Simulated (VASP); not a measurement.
# TaWC (an interface model) in VASP: single point with PBE

Aim: the single point of TaWC (an interface model) with PBE.

Everything below comes from runs of VASP 6.6.1. Logs are shortened: lines on timing, memory, paths and dates and some standing lists are left out, and cuts for length are marked.

### Step 1. Starting point

The cell holds a interface, 12 atoms: a = 3.165 Å, b = 3.165 Å, c = 25.858 Å, α = 90.00°, β = 90.00°, γ = 90.00°.

The cell was built by a generator and needn't be a form met in nature.

### Step 2. Single point, PBE

File INCAR:

```
PREC = Accurate
ENCUT = 520
EDIFF = 1E-6
ISMEAR = 1
SIGMA = 0.1
LREAL = F
LASPH = T
NELM = 100
ALGO = Fast
ISIF = 2
LWAVE = F
LCHARG = F
LDIPOL = T
IDIPOL = 3
DIPOL = 0.5 0.5 0.459
GGA = PE
NBANDS = 70
```

File KPOINTS:

```
regular mesh
0
Gamma
  10 10 1
```

File POSCAR:

```
TaWC
1.0
    3.1646185137      0.0000000000      0.0000000000
    0.0000000000      3.1646185137      0.0000000000
    0.0000000000      0.0000000000     25.8578461265
Ta C W
4 4 4
Direct
    0.0000000000      0.0000000000      0.2320378879
    0.5000000000      0.5000000000      0.3164455232
    0.0000000000      0.0000000000      0.4028829533
    0.5000000000      0.5000000000      0.4909162286
    0.5000000000      0.5000000000      0.2320378879
    0.0000000000      0.0000000000      0.3145144978
    0.5000000000      0.5000000000      0.4034780054
    0.0000000000      0.0000000000      0.4861306941
    0.0000000000      0.0000000000      0.5680735063
    0.5000000000      0.5000000000      0.6252581972
    1.0000000000      0.0000000000      0.6905498935
    0.5000000000      0.5000000000      0.7445447954
```

Potentials or basis: VASP PAW PBE potentials, release 64 (Ta_pv, C, W_sv).

Started as:

```bash
> cat potpaw_PBE.64/Ta_pv/POTCAR potpaw_PBE.64/C/POTCAR potpaw_PBE.64/W_sv/POTCAR > POTCAR
> mpirun -np 1 vasp_std > vasp.out
```

OUTCAR:

```text
PREC = Accurate
   ENCUT = 520
   EDIFF = 1E-6
   ISMEAR = 1
   LREAL = F
   LASPH = T
   NELM = 100
   ISIF = 2
   GGA = PE

 ion  position               nearest neighbor table
   1  0.000  0.000  0.232-   6 2.13   5 2.24   5 2.24   5 2.24   5 2.24   2 3.13   2 3.13   2 3.13
                             2 3.13
   2  0.500  0.500  0.316-   5 2.18   6 2.24   6 2.24   6 2.24   6 2.24   7 2.25   1 3.13   1 3.13
                             1 3.13   1 3.13   3 3.16   3 3.16   3 3.16   3 3.16
   3  0.000  0.000  0.403-   8 2.15   7 2.24   7 2.24   7 2.24   7 2.24   6 2.29   2 3.16   2 3.16
                             2 3.16   2 3.16   4 3.19   4 3.19   4 3.19   4 3.19
   4  0.500  0.500  0.491-   8 2.24   8 2.24   8 2.24   8 2.24   7 2.26   9 3.00   9 3.00   9 3.00
                             9 3.00   3 3.19   3 3.19   3 3.19   3 3.19  10 3.47
   5  0.500  0.500  0.232-   2 2.18   1 2.24   1 2.24   1 2.24   1 2.24
   6  0.000  0.000  0.315-   1 2.13   2 2.24   2 2.24   2 2.24   2 2.24   3 2.29
   7  0.500  0.500  0.403-   3 2.24   3 2.24   3 2.24   3 2.24   2 2.25   4 2.26
   8  0.000  0.000  0.486-   9 2.12   3 2.15   4 2.24   4 2.24   4 2.24   4 2.24
   9  0.000  0.000  0.568-   8 2.12  10 2.68  10 2.68  10 2.68  10 2.68   4 3.00   4 3.00   4 3.00
                             4 3.00  11 3.17
  10  0.500  0.500  0.625-   9 2.68   9 2.68   9 2.68   9 2.68  11 2.80  11 2.80  11 2.80  11 2.80
                            12 3.08   4 3.47
  11  0.000  0.000  0.691-  12 2.64  12 2.64  12 2.64  12 2.64  10 2.80  10 2.80  10 2.80  10 2.80
                             9 3.17
  12  0.500  0.500  0.745-  11 2.64  11 2.64  11 2.64  11 2.64  10 3.08

  LATTYP: Found a simple tetragonal cell.
 ALAT       =     3.1646185137
 C/A-ratio  =     8.1709204489

  Lattice vectors:

 A1 = (   3.1646185137,   0.0000000000,   0.0000000000)
 A2 = (   0.0000000000,   3.1646185137,   0.0000000000)
 A3 = (   0.0000000000,   0.0000000000,  25.8578461265)

Analysis of symmetry for initial positions (statically):
=====================================================================
 Subroutine PRICEL returns:
 Original cell was already a primitive cell.

 Routine SETGRP: Setting up the symmetry group for a
 simple tetragonal supercell.

 Subroutine GETGRP returns: Found  8 space group operations
 (whereof  8 operations were pure point group operations)
 out of a pool of 16 trial point group operations.

The static configuration has the point symmetry C_4v.

Analysis of symmetry for dynamics (positions and initial velocities):
=====================================================================
 Subroutine PRICEL returns:
 Original cell was already a primitive cell.

 Routine SETGRP: Setting up the symmetry group for a
 simple tetragonal supercell.

 Subroutine GETGRP returns: Found  8 space group operations
 (whereof  8 operations were pure point group operations)
 out of a pool of 16 trial point group operations.

The dynamic configuration has the point symmetry C_4v.

 Subroutine INISYM returns: Found  8 space group operations
 (whereof  8 operations are pure point group operations),
 and found     1 'primitive' translations

----------------------------------------------------------------------------------------

                                     Primitive cell

  volume of cell :     258.9614

  direct lattice vectors                    reciprocal lattice vectors
     3.164618514  0.000000000  0.000000000     0.315993854  0.000000000  0.000000000
     0.000000000  3.164618514  0.000000000     0.000000000  0.315993854  0.000000000
     0.000000000  0.000000000 25.857846127     0.000000000  0.000000000  0.038672981

  length of vectors
     3.164618514  3.164618514 25.857846127     0.315993854  0.315993854  0.038672981

  position of ions in fractional coordinates (direct lattice)
     0.000000000  0.000000000  0.232037888
     0.500000000  0.500000000  0.316445523
     0.000000000  0.000000000  0.402882953
     0.500000000  0.500000000  0.490916229
     0.500000000  0.500000000  0.232037888
     0.000000000  0.000000000  0.314514498
     0.500000000  0.500000000  0.403478005
     0.000000000  0.000000000  0.486130694
     0.000000000  0.000000000  0.568073506
     0.500000000  0.500000000  0.625258197
     0.000000000  0.000000000  0.690549893
     0.500000000  0.500000000  0.744544795

  ion indices of the primitive-cell ions
   primitive index   ion index
                 1           1
                 2           2
                 3           3
                 4           4
                 5           5
                 6           6
                 7           7
                 8           8
                 9           9
                10          10
                11          11
                12          12

----------------------------------------------------------------------------------------

 KPOINTS: regular mesh

Automatic generation of k-mesh.
 Grid dimensions read from file:
 generate k-points for:   10   10    1

 Generating k-lattice:

  Cartesian coordinates                     Fractional coordinates (reciprocal lattice)
     0.031599385  0.000000000  0.000000000     0.100000000  0.000000000  0.000000000
     0.000000000  0.031599385  0.000000000     0.000000000  0.100000000  0.000000000
     0.000000000  0.000000000  0.038672981     0.000000000  0.000000000  1.000000000

  Length of vectors
     0.031599385  0.031599385  0.038672981

  Shift w.r.t. Gamma in fractional coordinates (k-lattice)
     0.000000000  0.000000000  0.000000000

 Subroutine IBZKPT returns following result:
 ===========================================

 Found     21 irreducible k-points:

 Following reciprocal coordinates:
            Coordinates               Weight
  0.000000  0.000000  0.000000      1.000000
  0.100000  0.000000  0.000000      4.000000
  0.200000  0.000000  0.000000      4.000000
  0.300000  0.000000  0.000000      4.000000
  0.400000  0.000000  0.000000      4.000000
  0.500000  0.000000  0.000000      2.000000
[... 13 lines left out ...]
  0.500000  0.400000  0.000000      4.000000
  0.500000  0.500000  0.000000      1.000000
   k-points           NKPTS =     21   k-points in BZ     NKDIM =     21   number of bands    NBANDS=     70
   number of dos      NEDOS =    301   number of ions     NIONS =     12
   total plane-waves  NPLWV = 110592
   dimension x,y,z NGX =    24 NGY =   24 NGZ =  192
   dimension x,y,z NGXF=    48 NGYF=   48 NGZF=  384
   ions per type =               4   4   4
   NGX,Y,Z   is equivalent  to a cutoff of  12.61, 12.61, 12.34 a.u.
   NGXF,Y,Z  is equivalent  to a cutoff of  25.22, 25.22, 24.69 a.u.
 SYSTEM =  unknown system
   PREC   = accura    normal or accurate (medium, high low for compatibility)
   ISTART =      0    job   : 0-new  1-cont  2-samecut
   ICHARG =      2    charge: 1-file 2-atom 10-const
   ISPIN  =      1    spin polarized calculation?
   LNONCOLLINEAR =      F non collinear calculations
   LSORBIT =      F    spin-orbit coupling
   LASPH  =      T    aspherical Exc in radial PAW
   ENCUT  =  520.0 eV  38.22 Ry    6.18 a.u.   5.88  5.88 48.08*2*pi/ulx,y,z
   NELM   =    100;   NELMIN=  2; NELMDL= -5     # of ELM steps
   EDIFF  = 0.1E-05   stopping-criterion for ELM
   LREAL  =      F    real-space projection
   EDIFFG = 0.1E-04   stopping-criterion for IOM
   NSW    =      0    number of steps for IOM
   IBRION =     -1    ionic relax: 0-MD 1-quasi-New 2-CG
   NFREE  =      0    steps in history (QN), initial steepest desc. (CG)
   ISIF   =      2    stress and relaxation
   ISYM   =      2    0-nonsym 1-usesym 2-fastsym
   POTIM  = 0.5000    time-step for ionic-motion
   TEBEG  =    0.0;   TEEND  =   0.0 temperature during run
   PSTRESS=    0.0 pullay stress
   NELECT =     116.0000    total number of electrons
   NUPDOWN=      -1.0000    fix difference up-down
   EMIN   =  10.00;   EMAX   =-10.00  energy-range for DOS
   EFERMI =   0.00;   METHOD = LEGACY
   ISMEAR =     1;   SIGMA  =   0.10  broadening in eV -4-tet -1-fermi 0-gaus
   EFERMI_NEDOS =   21; number of points for ismear=-14 and -15
   IALGO  =     68    algorithm
   IMIX   =      4    mixing-type and parameters
     AMIX     =   0.40;   BMIX     =  1.00
     AMIX_MAG =   1.60;   BMIX_MAG =  1.00
  volume/ion in A,a.u.               =      21.58       145.63
  Fermi-wavevector in a.u.,A,eV,Ry     =   1.252610  2.367089 21.347967  1.569031
  Thomas-Fermi vector in A             =   2.386502
   LORBIT       =      0    0 simple, 1 ext, 2 COOP (PROOUT), +10 PAW based schemes
   GGA     = PE    functional components
   LHFCALC =     F    Hartree Fock is set to
   AEXX    =    0.0000 exact exchange contribution
   IVDW    =     0    specifies the selected vdW correction
   LEPSILON=     F    determine dielectric tensor
   LRPA    =     F    only Hartree local field effects (RPA)
 non-spin polarized calculation
 RMM-DIIS sequential band-by-band and
 Methfessel and Paxton  Order N= 1 SIGMA  =   0.10
  energy-cutoff  :      520.00
  volume of cell :      258.96
 maximum number of plane-waves:      7036
 NGX is ok and might be reduce to    24
   NGX = 11   NGY = 11   NGZ = 97

 dipolmoment           0.000000      0.000000     -0.016559 electrons x Angstroem

 number of electron     115.9999987 magnetization

 dipolmoment           0.000000      0.000000      0.045190 electrons x Angstroem

 Free energy of the ion-electron system (eV)
  ---------------------------------------------------
  ext. energy  EPLUGINS =         0.00000000
  ---------------------------------------------------
  free energy    TOTEN  =      -136.96064737 eV

  energy without entropy =     -136.95980296  energy(sigma->0) =     -136.96036590

 E-fermi :   4.1317     XC(G=0):  -8.7001

 val. band max:        4.1314536484   @ k =   0.1000   0.0000   0.0000
 cond. band min:       4.1614204179   @ k =   0.4000   0.1000   0.0000
 fundamental gap:      0.0299667695
 Fermi energy:         4.1317322852

 k-point     1 :       0.0000    0.0000    0.0000
  band No.  band energies     occupation
      1     -69.7546      2.00000
      2     -69.6491      2.00000
      3     -69.4684      2.00000
      4     -69.4415      2.00000
      5     -34.2299      2.00000
      6     -34.1518      2.00000
[... 62 lines left out ...]
     69       5.5548     -0.00000
     70       5.8836     -0.00000

 k-point     2 :       0.1000    0.0000    0.0000
  band No.  band energies     occupation
      1     -69.7504      2.00000
      2     -69.6452      2.00000
      3     -69.4718      2.00000
      4     -69.4430      2.00000
      5     -34.2620      2.00000
      6     -34.2101      2.00000
[... 62 lines left out ...]
     69       6.0331     -0.00000
     70       6.3070      0.00000

 k-point     3 :       0.2000    0.0000    0.0000
  band No.  band energies     occupation
      1     -69.7393      2.00000
      2     -69.6338      2.00000
      3     -69.4822      2.00000
      4     -69.4466      2.00000
      5     -34.3532      2.00000
      6     -34.2865      2.00000
[... 1303 lines left out ...]
     69       7.7010      0.00000
     70       7.7380      0.00000

 k-point    21 :       0.5000    0.5000    0.0000
  band No.  band energies     occupation
      1     -69.6992      2.00000
      2     -69.5763      2.00000
      3     -69.5213      2.00000
      4     -69.4466      2.00000
      5     -34.5203      2.00000
      6     -34.5203      2.00000
[... 62 lines left out ...]
     69       7.5997      0.00000
     70       7.6701      0.00000

------------------------ aborting loop because EDIFF is reached ----------------------------------------

 vacuum level on the upper side and lower side of the slab       (xc-potential included)        -0.125        -0.836

  FORCE on cell =-STRESS in cart. coord.  units (eV):
  Direction    XX          YY          ZZ          XY          YZ          ZX
  --------------------------------------------------------------------------------------
  -------------------------------------------------------------------------------------
  Total       -1.8977212     -1.8977212      0.5386672      0.0000000      0.0000000      0.0000000
  in kB      -11.7410761    -11.7410761      3.3326988      0.0000000      0.0000000      0.0000000
  external PRESSURE =      -6.7164845 kB  Pullay stress =       0.0000000 kB

 VOLUME and BASIS-vectors are now :
 -----------------------------------------------------------------------------
  energy-cutoff  :      520.00
  volume of cell :      258.96
      direct lattice vectors                 reciprocal lattice vectors
     3.164618514  0.000000000  0.000000000     0.315993854  0.000000000  0.000000000
     0.000000000  3.164618514  0.000000000     0.000000000  0.315993854  0.000000000
     0.000000000  0.000000000 25.857846127     0.000000000  0.000000000  0.038672981

 POSITION                                       TOTAL-FORCE (eV/Angst)
 -----------------------------------------------------------------------------------
      0.00000      0.00000      6.00000         0.000000      0.000000      1.715211
      1.58231      1.58231      8.18260         0.000000     -0.000000     -0.000777
      0.00000      0.00000     10.41769         0.000000     -0.000000     -0.004162
      1.58231      1.58231     12.69404         0.000000      0.000000     -0.003669
      1.58231      1.58231      6.00000         0.000000     -0.000000     -1.758626
      0.00000      0.00000      8.13267         0.000000     -0.000000     -0.002738
      1.58231      1.58231     10.43307         0.000000      0.000000      0.001504
      0.00000      0.00000     12.57029         0.000000     -0.000000     -0.003938
      0.00000      0.00000     14.68916        -0.000000     -0.000000      0.006363
      1.58231      1.58231     16.16783         0.000000     -0.000000      0.018306
      0.00000      0.00000     17.85613         0.000000     -0.000000     -0.012872
      1.58231      1.58231     19.25232         0.000000     -0.000000      0.045399
 -----------------------------------------------------------------------------------
    total drift:                                0.000000     -0.000000      0.002710

  FREE ENERGIE OF THE ION-ELECTRON SYSTEM (eV)
  ---------------------------------------------------
  free  energy   TOTEN  =      -136.9606473718 eV

  energy  without entropy=     -136.9598029559  energy(sigma->0) =     -136.96036590

 vacuum level on the upper side and lower side of the slab         7.650         6.943
```

Wall time 44 min (1 thread of AMD EPYC 7R43 (Zen 3), shared host); peak memory 0.47 GiB.

What came out:

```yaml
Free_energy: -136.9606 eV
Largest_force: 1.759 eV/Å
Band_gap_on_the_k_mesh: none (metal or under the smearing width)
```

Forces on the atoms (eV/Å):
```
Ta   0.000  0.000  1.715
Ta   0.000  0.000 -0.001
Ta   0.000  0.000 -0.004
Ta   0.000  0.000 -0.004
C    0.000  0.000 -1.759
C    0.000  0.000 -0.003
C    0.000  0.000  0.002
C    0.000  0.000 -0.004
W    0.000  0.000  0.006
W    0.000  0.000  0.018
W    0.000  0.000 -0.013
W    0.000  0.000  0.045
```

Levels at points of the mesh, in eV from the Fermi level:
```
           k point  band 55  band 56  band 57  band 58  band 59  band 60  band 61  band 62
(0.00, 0.00, 0.00)    -0.73    -0.73    -0.67    -0.31    -0.22    -0.20    -0.20     0.25
(0.50, 0.00, 0.00)    -0.85    -0.19     0.62     0.87     0.92     1.45     1.61     1.64
(0.50, 0.50, 0.00)    -0.85    -0.85    -0.33    -0.33     1.48     1.48     2.01     2.11
```
